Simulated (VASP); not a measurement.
# BRh (F-43m) in VASP: a series of runs

Runs on BRh. Level: r2SCAN. Tasks: single point.

All numbers are computed with VASP 6.6.1; they aren't measurements. Logs are shortened: lines on timing, memory, paths and dates and some standing lists are left out, and cuts for length are marked.

## Step 1: The cell of the first run

The structure is cubic, space group F-43m (No. 216). Conventional cell: a = 4.637 Å, b = 4.637 Å, c = 4.637 Å, α = 90.00°, β = 90.00°, γ = 90.00°. B (site symmetry -43m) has 4 Rh at 2.01 Å within 2.7 Å. Within 2.7 Å of Rh (site symmetry -43m) lie 4 B at 2.01 Å.

## Step 2: Single point, r2SCAN

Input file POSCAR:

```
BRh
1.0
    0.0000000000      2.3185090013      2.3185090013
    2.3185090013      0.0000000000      2.3185090013
    2.3185090013      2.3185090013      0.0000000000
B Rh
1 1
Direct
    0.0000000000      0.0000000000      0.0000000000
    0.2500000000      0.2500000000      0.2500000000
```

Input file INCAR.step1:

```
SYSTEM = BRh
PREC = Accurate
ENCUT = 550
ISMEAR = 0
SIGMA = 0.02
LREAL = .FALSE.
LASPH = .TRUE.
NELM = 120
NBANDS = 16
GGA = PE
ALGO = Normal
EDIFF = 1E-5
LWAVE = .TRUE.
LCHARG = .FALSE.
GGA_COMPAT = .FALSE.
```

Input file INCAR.step2:

```
SYSTEM = BRh
PREC = Accurate
ENCUT = 550
EDIFF = 1E-6
ISMEAR = 0
SIGMA = 0.02
LREAL = .FALSE.
LASPH = .TRUE.
NELM = 120
ALGO = Normal
ISIF = 2
LWAVE = .FALSE.
LCHARG = .FALSE.
METAGGA = R2SCAN
LMIXTAU = .TRUE.
NBANDS = 16
ISTART = 1
GGA_COMPAT = .FALSE.
```

Input file KPOINTS:

```
Automatic mesh
0
G
  10 10 10
  0 0 0
```

Potentials or basis: VASP PAW PBE potentials, release 64 (B, Rh_pv).

Started as:

```
cat potpaw_PBE.64/B/POTCAR potpaw_PBE.64/Rh_pv/POTCAR > POTCAR
cp INCAR.step1 INCAR
mpirun -np 1 vasp_std > vasp.out
cp INCAR.step2 INCAR
mpirun -np 1 vasp_std > vasp.out
```

OUTCAR:

```text
SYSTEM = BRh
   PREC = Accurate
   ENCUT = 550
   EDIFF = 1E-6
   ISMEAR = 0
   LREAL = .FALSE.
   LASPH = .TRUE.
   NELM = 120
   ISIF = 2
   METAGGA = R2SCAN
   ISTART = 1

 ion  position               nearest neighbor table
   1  0.000  0.000  0.000-   2 2.01   2 2.01   2 2.01   2 2.01
   2  0.250  0.250  0.250-   1 2.01   1 2.01   1 2.01   1 2.01

  LATTYP: Found a face centered cubic cell.
 ALAT       =     4.6370180026

  Lattice vectors:

 A1 = (   0.0000000000,   2.3185090013,   2.3185090013)
 A2 = (   2.3185090013,   0.0000000000,   2.3185090013)
 A3 = (   2.3185090013,   2.3185090013,   0.0000000000)

Analysis of symmetry for initial positions (statically):
=====================================================================
 Subroutine PRICEL returns:
 Original cell was already a primitive cell.

 Routine SETGRP: Setting up the symmetry group for a
 face centered cubic supercell.

 Subroutine GETGRP returns: Found 24 space group operations
 (whereof 24 operations were pure point group operations)
 out of a pool of 48 trial point group operations.

The static configuration has the point symmetry T_d .

Analysis of symmetry for dynamics (positions and initial velocities):
=====================================================================
 Subroutine PRICEL returns:
 Original cell was already a primitive cell.

 Routine SETGRP: Setting up the symmetry group for a
 face centered cubic supercell.

 Subroutine GETGRP returns: Found 24 space group operations
 (whereof 24 operations were pure point group operations)
 out of a pool of 48 trial point group operations.

The dynamic configuration has the point symmetry T_d .

 Subroutine INISYM returns: Found 24 space group operations
 (whereof 24 operations are pure point group operations),
 and found     1 'primitive' translations

----------------------------------------------------------------------------------------

                                     Primitive cell

  volume of cell :      24.9262

  direct lattice vectors                    reciprocal lattice vectors
     0.000000000  2.318509001  2.318509001    -0.215655837  0.215655837  0.215655837
     2.318509001  0.000000000  2.318509001     0.215655837 -0.215655837  0.215655837
     2.318509001  2.318509001  0.000000000     0.215655837  0.215655837 -0.215655837

  length of vectors
     3.278866874  3.278866874  3.278866874     0.373526867  0.373526867  0.373526867

[... 80 lines left out ...]
   EDIFF  = 0.1E-05   stopping-criterion for ELM
   LREAL  =      F    real-space projection
   EDIFFG = 0.1E-04   stopping-criterion for IOM
   NSW    =      0    number of steps for IOM
   IBRION =     -1    ionic relax: 0-MD 1-quasi-New 2-CG
   NFREE  =      0    steps in history (QN), initial steepest desc. (CG)
   ISIF   =      2    stress and relaxation
   ISYM   =      2    0-nonsym 1-usesym 2-fastsym
   POTIM  = 0.5000    time-step for ionic-motion
   TEBEG  =    0.0;   TEEND  =   0.0 temperature during run
   PSTRESS=    0.0 pullay stress
   NELECT =      18.0000    total number of electrons
   NUPDOWN=      -1.0000    fix difference up-down
   EMIN   =  10.00;   EMAX   =-10.00  energy-range for DOS
   EFERMI =   0.00;   METHOD = LEGACY
   ISMEAR =     0;   SIGMA  =   0.02  broadening in eV -4-tet -1-fermi 0-gaus
   EFERMI_NEDOS =   21; number of points for ismear=-14 and -15
   IALGO  =     38    algorithm
   IMIX   =      4    mixing-type and parameters
     AMIX     =   0.40;   BMIX     =  1.00
     AMIX_MAG =   1.60;   BMIX_MAG =  1.00
  volume/ion in A,a.u.               =      12.46        84.11
  Fermi-wavevector in a.u.,A,eV,Ry     =   1.468747  2.775529 29.350714  2.157217
  Thomas-Fermi vector in A             =   2.584207
   LORBIT       =      0    0 simple, 1 ext, 2 COOP (PROOUT), +10 PAW based schemes
   METAGGA = R2SCAN    functional components
   LHFCALC =     F    Hartree Fock is set to
   AEXX    =    0.0000 exact exchange contribution
   IVDW    =     0    specifies the selected vdW correction
   LEPSILON=     F    determine dielectric tensor
   LRPA    =     F    only Hartree local field effects (RPA)
 non-spin polarized calculation
 Gauss-broadening in eV      SIGMA  =   0.02
  energy-cutoff  :      550.00
  volume of cell :       24.93
 maximum number of plane-waves:       745
 NGX is ok and might be reduce to    28
   NGX = 13   NGY = 13   NGZ = 13

 number of electron      18.0000001 magnetization

 Free energy of the ion-electron system (eV)
  ---------------------------------------------------
  ext. energy  EPLUGINS =         0.00000000
  ---------------------------------------------------
  free energy    TOTEN  =       -31.57265465 eV

  energy without entropy =      -31.57265465  energy(sigma->0) =      -31.57265465

 E-fermi :   7.4533     XC(G=0): -12.9089

 val. band max:        7.3105136218   @ k =  -0.3000   0.5000   0.2000
 cond. band min:       7.7352785848   @ k =  -0.4000   0.2000   0.1000
 fundamental gap:      0.4247649630
 Fermi energy:         7.4533288992

 k-point     1 :       0.0000    0.0000    0.0000
  band No.  band energies     occupation
      1     -40.5558      2.00000
      2     -40.5558      2.00000
      3     -40.5558      2.00000
      4      -2.8845      2.00000
      5       2.4194      2.00000
      6       2.4194      2.00000
[... 433 lines left out ...]
      3     -40.5908      2.00000
      4      -0.4834      2.00000
      5       1.6449      2.00000
      6       3.8999      2.00000
[... 8 lines left out ...]
     15      24.6671      0.00000
     16      25.5112      0.00000

 [... further k-points ...]

------------------------ aborting loop because EDIFF is reached ----------------------------------------

  FORCE on cell =-STRESS in cart. coord.  units (eV):
  Direction    XX          YY          ZZ          XY          YZ          ZX
  --------------------------------------------------------------------------------------
  -------------------------------------------------------------------------------------
  Total        0.0908401      0.0908401      0.0908401     -0.0000000     -0.0000000     -0.0000000
  in kB        5.8389088      5.8389088      5.8389088     -0.0000000     -0.0000000     -0.0000000
  external PRESSURE =       5.8389088 kB  Pullay stress =       0.0000000 kB

 VOLUME and BASIS-vectors are now :
 -----------------------------------------------------------------------------
  energy-cutoff  :      550.00
  volume of cell :       24.93
      direct lattice vectors                 reciprocal lattice vectors
     0.000000000  2.318509001  2.318509001    -0.215655837  0.215655837  0.215655837
     2.318509001  0.000000000  2.318509001     0.215655837 -0.215655837  0.215655837
     2.318509001  2.318509001  0.000000000     0.215655837  0.215655837 -0.215655837

 POSITION                                       TOTAL-FORCE (eV/Angst)
 -----------------------------------------------------------------------------------
      0.00000      0.00000      0.00000        -0.000000     -0.000000     -0.000000
      1.15925      1.15925      1.15925         0.000000      0.000000      0.000000
 -----------------------------------------------------------------------------------
    total drift:                               -0.000001     -0.000001     -0.000001

  FREE ENERGIE OF THE ION-ELECTRON SYSTEM (eV)
  ---------------------------------------------------
  free  energy   TOTEN  =       -31.5726546471 eV

  energy  without entropy=      -31.5726546471  energy(sigma->0) =      -31.57265465
```

Wall time 84 s (1 thread of Intel Xeon 8481C, shared host); peak memory 0.18 GiB.

What came out:

```
Free energy            : -31.5727 eV
Pressure               : 0.6 GPa
Band gap on the k mesh : 0.42 eV (least direct gap 0.60 eV)
```

Caveat: the PAW data sets were made with another functional, which shifts forces and pressure a little. A k mesh can miss the band edges.

## Step 3: Single point, r2SCAN

POSCAR is that of step 2.

Input file INCAR.step1:

```
SYSTEM = BRh
PREC = Accurate
ENCUT = 550
ISMEAR = 0
SIGMA = 0.02
LREAL = .False.
LASPH = .True.
NELM = 120
NBANDS = 16
GGA = PE
ALGO = Normal
EDIFF = 1E-5
LWAVE = .True.
LCHARG = .False.
GGA_COMPAT = .False.
```

Input file INCAR.step2:

```
SYSTEM = BRh
PREC = Accurate
ENCUT = 550
EDIFF = 1E-6
ISMEAR = 0
SIGMA = 0.02
LREAL = .False.
LASPH = .True.
NELM = 120
ALGO = Normal
ISIF = 2
LWAVE = .False.
LCHARG = .False.
METAGGA = R2SCAN
LMIXTAU = .True.
NBANDS = 16
ISTART = 1
GGA_COMPAT = .False.
```

Input file KPOINTS:

```
Automatic mesh
0
Gamma
  14 14 14
  0 0 0
```

Potentials or basis: VASP PAW PBE potentials, release 64 (B, Rh_pv).

Started as:

```
cat potpaw_PBE.64/B/POTCAR potpaw_PBE.64/Rh_pv/POTCAR > POTCAR
cp INCAR.step1 INCAR
mpirun -np 1 vasp_std > vasp.out
cp INCAR.step2 INCAR
mpirun -np 1 vasp_std > vasp.out
```

OUTCAR:

```text
SYSTEM = BRh
   PREC = Accurate
   ENCUT = 550
   EDIFF = 1E-6
   ISMEAR = 0
   LREAL = .False.
   LASPH = .True.
   NELM = 120
   ISIF = 2
   METAGGA = R2SCAN
   ISTART = 1

 ion  position               nearest neighbor table
   1  0.000  0.000  0.000-   2 2.01   2 2.01   2 2.01   2 2.01
   2  0.250  0.250  0.250-   1 2.01   1 2.01   1 2.01   1 2.01

  LATTYP: Found a face centered cubic cell.
 ALAT       =     4.6370180026

  Lattice vectors:

 A1 = (   0.0000000000,   2.3185090013,   2.3185090013)
 A2 = (   2.3185090013,   0.0000000000,   2.3185090013)
 A3 = (   2.3185090013,   2.3185090013,   0.0000000000)

Analysis of symmetry for initial positions (statically):
=====================================================================
 Subroutine PRICEL returns:
 Original cell was already a primitive cell.

 Routine SETGRP: Setting up the symmetry group for a
 face centered cubic supercell.

 Subroutine GETGRP returns: Found 24 space group operations
 (whereof 24 operations were pure point group operations)
 out of a pool of 48 trial point group operations.

The static configuration has the point symmetry T_d .
[... 161 lines left out ...]

 E-fermi :   7.5380     XC(G=0): -12.9082

 val. band max:        7.3692586573   @ k =  -0.2857   0.5000   0.2143
 cond. band min:       7.7292471696   @ k =  -0.4286   0.1429   0.0714
 fundamental gap:      0.3599885123
 Fermi energy:         7.5379777845

 k-point     1 :       0.0000    0.0000    0.0000
  band No.  band energies     occupation
      1     -40.5537      2.00000
      2     -40.5537      2.00000
      3     -40.5537      2.00000
      4      -2.8840      2.00000
      5       2.4205      2.00000
      6       2.4205      2.00000
[... 433 lines left out ...]
      3     -40.5695      2.00000
      4      -1.5622      2.00000
      5       2.0827      2.00000
      6       3.0410      2.00000
[... 8 lines left out ...]
     15      23.1927      0.00000
     16      23.4796      0.00000

 [... further k-points ...]

------------------------ aborting loop because EDIFF is reached ----------------------------------------

  FORCE on cell =-STRESS in cart. coord.  units (eV):
  Direction    XX          YY          ZZ          XY          YZ          ZX
  --------------------------------------------------------------------------------------
  -------------------------------------------------------------------------------------
  Total        0.0934688      0.0934688      0.0934688      0.0000000     -0.0000000      0.0000000
  in kB        6.0078771      6.0078771      6.0078771      0.0000000     -0.0000000      0.0000000
  external PRESSURE =       6.0078771 kB  Pullay stress =       0.0000000 kB

 VOLUME and BASIS-vectors are now :
 -----------------------------------------------------------------------------
  energy-cutoff  :      550.00
  volume of cell :       24.93
      direct lattice vectors                 reciprocal lattice vectors
     0.000000000  2.318509001  2.318509001    -0.215655837  0.215655837  0.215655837
     2.318509001  0.000000000  2.318509001     0.215655837 -0.215655837  0.215655837
     2.318509001  2.318509001  0.000000000     0.215655837  0.215655837 -0.215655837

 POSITION                                       TOTAL-FORCE (eV/Angst)
 -----------------------------------------------------------------------------------
      0.00000      0.00000      0.00000         0.000000      0.000000      0.000000
      1.15925      1.15925      1.15925        -0.000000     -0.000000     -0.000000
 -----------------------------------------------------------------------------------
    total drift:                               -0.000001     -0.000001     -0.000001

  FREE ENERGIE OF THE ION-ELECTRON SYSTEM (eV)
  ---------------------------------------------------
  free  energy   TOTEN  =       -31.5746697200 eV

  energy  without entropy=      -31.5746697200  energy(sigma->0) =      -31.57466972
```

OUTCAR.step1:

```text
SYSTEM = BRh
   PREC = Accurate
   ENCUT = 550
   ISMEAR = 0
   LREAL = .False.
   LASPH = .True.
[... 678 lines left out ...]
      0.00000      0.00000      0.00000         0.000000      0.000000      0.000000
      1.15925      1.15925      1.15925        -0.000000     -0.000000     -0.000000
 -----------------------------------------------------------------------------------
    total drift:                               -0.000001     -0.000001     -0.000001

  FREE ENERGIE OF THE ION-ELECTRON SYSTEM (eV)
  ---------------------------------------------------
  free  energy   TOTEN  =       -13.9321234668 eV

  energy  without entropy=      -13.9321234668  energy(sigma->0) =      -13.93212347
```

OSZICAR.step1:

```text
N       E                     dE             d eps       ncg     rms          rms(c)
DAV:   1     0.142254595709E+03    0.14225E+03   -0.11707E+04  3328   0.125E+03
DAV:   2    -0.131004036817E+02   -0.15535E+03   -0.14933E+03  4064   0.341E+02
DAV:   3    -0.155573378558E+02   -0.24569E+01   -0.24527E+01  3704   0.462E+01
DAV:   4    -0.155711030971E+02   -0.13765E-01   -0.13764E-01  4008   0.354E+00
DAV:   5    -0.155713055801E+02   -0.20248E-03   -0.20248E-03  3720   0.428E-01    0.156E+01
DAV:   6    -0.143295532061E+02    0.12418E+01   -0.49605E+00  3448   0.298E+01    0.437E+00
DAV:   7    -0.139364009303E+02    0.39315E+00   -0.13082E+00  3336   0.135E+01    0.227E+00
DAV:   8    -0.139324542160E+02    0.39467E-02   -0.22663E-02  4416   0.136E+00    0.110E+00
DAV:   9    -0.139322878879E+02    0.16633E-03   -0.27121E-03  3424   0.540E-01    0.786E-02
DAV:  10    -0.139321203101E+02    0.16758E-03   -0.25658E-04  3576   0.160E-01    0.259E-02
DAV:  11    -0.139321234668E+02   -0.31568E-05   -0.46339E-05  4200   0.654E-02
   1 F= -.13932123E+02 E0= -.13932123E+02  d E =-.703691E-13
```

Run time: 3.3 min. Hardware: 1 thread of Intel Xeon 8481C, shared host; peak memory 0.2 GiB.

What came out:

- Free energy: -31.5747 eV
- Pressure: 0.6 GPa
- Band gap on the k mesh: 0.36 eV (least direct gap 0.52 eV)

Levels at points of the mesh, in eV from the valence-band top:
```csv
k point,band 5,band 6,band 7,band 8,band 9,band 10,band 11,band 12,band 13,band 14
"(0.00, 0.00, 0.00)",-4.95,-4.95,-4.95,-2.04,-2.04,9.06,9.06,9.06,9.54,15.14
"(0.50, 0.00, 0.00)",-4.42,-4.42,-3.77,-1.52,-1.52,0.44,6.30,6.30,10.50,14.96
"(0.50, 0.50, 0.00)",-6.01,-2.33,-2.33,-1.45,-1.22,1.80,2.44,2.44,12.05,12.91
```

Caveat: the PAW data sets were made with another functional, which shifts forces and pressure a little. A k mesh can miss the band edges.
